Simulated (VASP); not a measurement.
These are HSE06 screened hybrid, VASP's PBE PAW potentials (set 64) (plane waves; VASP) values and carry that method's errors.

VASP input:

INCAR:
```
SYSTEM = Ga35N36Si
PREC = Normal; ENCUT = 400; LREAL = Auto
LASPH = .TRUE.; ISYM = 0; NELECT = 292.0
EDIFF = 1E-5; NELM = 50; NELMIN = 4
ALGO = Normal; LMAXMIX = 4
ISMEAR = 0; SIGMA = 0.05
GGA = PE; LHFCALC = .TRUE.; AEXX = 0.25
HFSCREEN = 0.2; PRECFOCK = Fast
ISIF = 0
LWAVE = .FALSE.; LCHARG = .FALSE.
```

File KPOINTS:
```
Automatic mesh
0
Gamma
1 1 1
0 0 0
```

File POSCAR:
```
Ga35N36Si
1
    4.8683178924    -8.4321738171     0.0000000000
    4.8683178924     8.4321738171     0.0000000000
    0.0000000000     0.0000000000    10.5562839808
Ga N Si
35 36 1
Direct
  0.2222588851   0.1112045354   0.2522003356
  0.1112449458   0.2230157473   0.0008799917
  0.2219696075   0.1108297458   0.7505465038
  0.1126597568   0.2259104268   0.4991255001
  0.2251151055   0.4458485223   0.2501910192
  0.1113020050   0.5547163848   0.0009053815
  0.2227444759   0.4445353077   0.7462202699
  0.1126099242   0.5531309250   0.4992032624
  0.2222603927   0.7774566087   0.2522124337
  0.1107907241   0.8886306852   0.0023339167
  0.2220080138   0.7775095373   0.7505484389
  0.1109412586   0.8886985164   0.5000206026
  0.5564321806   0.1114097285   0.2516427816
  0.4448606431   0.2228704318   0.0008615353
  0.5551868489   0.1107056480   0.7494437033
  0.4466546250   0.2260314832   0.4991212771
  0.5538291465   0.4458229591   0.2501630708
  0.4440714555   0.5553023644   0.9977619441
  0.5545137027   0.4444245773   0.7463301795
  0.5538518496   0.7744924604   0.2501765044
  0.4449353671   0.8883399548   0.0008742956
  0.5546268888   0.7763441588   0.7463527648
  0.4466338213   0.8870345452   0.4991032563
  0.8882519287   0.1114123402   0.2516242070
  0.7776934239   0.2221214955   0.9995606150
  0.8886505024   0.1107015577   0.7494786569
  0.7776046344   0.2219815478   0.4996076560
  0.8881606788   0.4432364391   0.2517084951
  0.7763281785   0.5545242435   0.0008685187
  0.8885828434   0.4442733530   0.7494627963
  0.7734982051   0.5529342186   0.4992138072
  0.8883076577   0.7773665467   0.2522733921
  0.7763963635   0.8882779622   0.0008831653
  0.8884858237   0.7774213019   0.7505435136
  0.7736283328   0.8870598567   0.4991539960
  0.2226721545   0.1119690744   0.4405458165
  0.1111841099   0.2227057577   0.1895587168
  0.2220085362   0.1109130263   0.9397199378
  0.1112484099   0.2214842279   0.6889639335
  0.2473049095   0.4568668607   0.4415856779
  0.1110811702   0.5549212211   0.1895695756
  0.2224794678   0.4444719826   0.9350130597
  0.1112263323   0.5561062993   0.6889965404
  0.2226110648   0.7770767631   0.4405628883
  0.1108825679   0.8886504644   0.1904054255
  0.2220633617   0.7775572011   0.9397336463
  0.1107693752   0.8885449177   0.6895221920
  0.5553706177   0.1108466689   0.4396835616
  0.4448020638   0.2226834033   0.1895333400
  0.5548414495   0.1105922284   0.9383901270
  0.4433181011   0.2214352716   0.6889747172
  0.5425353076   0.4569882189   0.4415295830
  0.4442206160   0.5553633646   0.1839343993
  0.5548747898   0.4443895714   0.9350960667
  0.4440360206   0.5551837050   0.6670696145
  0.5426383155   0.7520882215   0.4415560175
  0.4447810443   0.8885249435   0.1895340893
  0.5549697563   0.7769143442   0.9351166644
  0.4433634675   0.8881257063   0.6889804397
  0.8888369923   0.1109154162   0.4396857679
  0.7776502248   0.2220480460   0.1866935915
  0.8889759072   0.1105823670   0.9384195824
  0.7775391746   0.2219224393   0.6898664870
  0.8887632936   0.4442752879   0.4397533923
  0.7769148597   0.5548635395   0.1895509935
  0.8889905362   0.4448960108   0.9384062703
  0.7776922102   0.5560038903   0.6890499358
  0.8876104920   0.7769898407   0.4406235610
  0.7769460014   0.8885040893   0.1895555972
  0.8884631230   0.7774493555   0.9397309284
  0.7777449957   0.8880925730   0.6890185427
  0.4441289823   0.5552885831   0.4964255317
```

POTCAR, in this order: Ga N Si (PBE.64 set). Program: vasp_gam. Read from the step before: WAVECAR.

What VASP printed:

**OSZICAR**
```
       N       E                     dE             d eps       ncg     rms          rms(c)
DAV:   1    -0.513446672626E+03   -0.51345E+03   -0.22202E+01   366   0.123E+01    0.950E+00
DAV:   2    -0.513604118388E+03   -0.15745E+00   -0.71659E-01   426   0.142E+00    0.661E+00
DAV:   3    -0.513555480754E+03    0.48638E-01   -0.21595E-02   426   0.373E-01    0.385E+00
DAV:   4    -0.513534671827E+03    0.20809E-01   -0.15528E-02   426   0.230E-01    0.218E+00
DAV:   5    -0.513528434319E+03    0.62375E-02   -0.42538E-03   426   0.118E-01    0.121E+00
DAV:   6    -0.513526201141E+03    0.22332E-02   -0.10209E-03   417   0.694E-02    0.676E-01
DAV:   7    -0.513525456725E+03    0.74442E-03   -0.39578E-04   417   0.464E-02    0.375E-01
DAV:   8    -0.513525218492E+03    0.23823E-03   -0.12166E-04   417   0.260E-02    0.208E-01
DAV:   9    -0.513525144023E+03    0.74470E-04   -0.40433E-05   327   0.143E-02    0.115E-01
DAV:  10    -0.513525123245E+03    0.20778E-04   -0.14320E-05   219   0.875E-03    0.635E-02
DAV:  11    -0.513525118975E+03    0.42701E-05   -0.61872E-06   246   0.478E-03
   1 F= -.51352512E+03 E0= -.51352512E+03  d E =-.139865E-13
```

File OUTCAR:
```
------------------------ aborting loop because EDIFF is reached ----------------------------------------
  volume of cell :      866.68
      direct lattice vectors                 reciprocal lattice vectors
     4.868317892 -8.432173817  0.000000000     0.102704879 -0.059296690  0.000000000
     4.868317892  8.432173817  0.000000000     0.102704879  0.059296690  0.000000000
     0.000000000  0.000000000 10.556283981     0.000000000  0.000000000  0.094730305
  FREE ENERGIE OF THE ION-ELECTRON SYSTEM (eV)
  ---------------------------------------------------
  free  energy   TOTEN  =      -513.5251189746 eV

  energy  without entropy=     -513.5251189746  energy(sigma->0) =     -513.52511897

  exchange ACFDT corr.  =         0.00000000  see jH, gK, PRB 81, 115126
```
(Selected blocks of OUTCAR.)

### OUTCAR
```
 val. band max:        6.4483388254   @ k =   0.0000   0.0000   0.0000

 cond. band min:       7.0461734000   @ k =   0.0000   0.0000   0.0000


 Fermi energy:         6.7144806546

 k-point     1 :       0.0000    0.0000    0.0000
  band No.  band energies     occupation
      1     -15.3625      2.00000
      2     -14.6773      2.00000
      3     -14.2685      2.00000
      4     -14.0159      2.00000
      5     -13.8530      2.00000
      6     -13.8520      2.00000
      7     -13.7666      2.00000
      8     -13.7635      2.00000
      9     -13.7632      2.00000
     10     -13.3968      2.00000
     11     -13.3360      2.00000
     12     -13.2571      2.00000
     13     -13.2554      2.00000
     14     -13.1021      2.00000
     15     -13.1018      2.00000
     16     -13.0876      2.00000
     17     -13.0873      2.00000
     18     -13.0866      2.00000
     19     -13.0298      2.00000
     20     -13.0268      2.00000
     21     -13.0258      2.00000
     22     -12.8834      2.00000
     23     -12.4911      2.00000
     24     -12.4904      2.00000
     25     -12.4799      2.00000
     26     -12.3547      2.00000
     27     -12.3508      2.00000
     28     -12.3494      2.00000
     29     -12.3401      2.00000
     30     -12.3091      2.00000
     31     -12.3064      2.00000
     32     -12.1898      2.00000
     33     -12.1885      2.00000
     34     -12.1488      2.00000
     35     -12.1393      2.00000
     36     -12.1389      2.00000
     37      -5.6271      2.00000
     38      -5.2223      2.00000
     39      -4.5569      2.00000
     40      -4.5565      2.00000
     41      -4.4546      2.00000
     42      -4.3966      2.00000
     43      -4.2518      2.00000
     44      -4.2507      2.00000
     45      -4.2349      2.00000
     46      -4.2102      2.00000
     47      -4.2099      2.00000
     48      -4.1977      2.00000
     49      -4.1976      2.00000
     50      -4.1081      2.00000
     51      -4.0790      2.00000
...
```

The cell is charged, with a uniform compensating background. The supercell is sampled at Γ alone, which is coarse: total energies, pressure and levels can be off, energies of defects by several tenths of an eV.

The cell is a supercell with a defect, built from GaN (wurtzite): Si_Ga, charge -3. Si on a Ga site is a shallow donor, so this charge is no realistic bound state of the defect: the extra electrons fill two levels above the valence states, at 4.29 and 6.45 eV, while the valence states end at 1.83 eV. The printed "val. band max" is thus only the highest filled level, and its distance to "cond. band min" isn't GaN's band gap. The cell's shape comes from a PBE relaxation. The run is not spin-polarised, so no state with unpaired spins was tried.
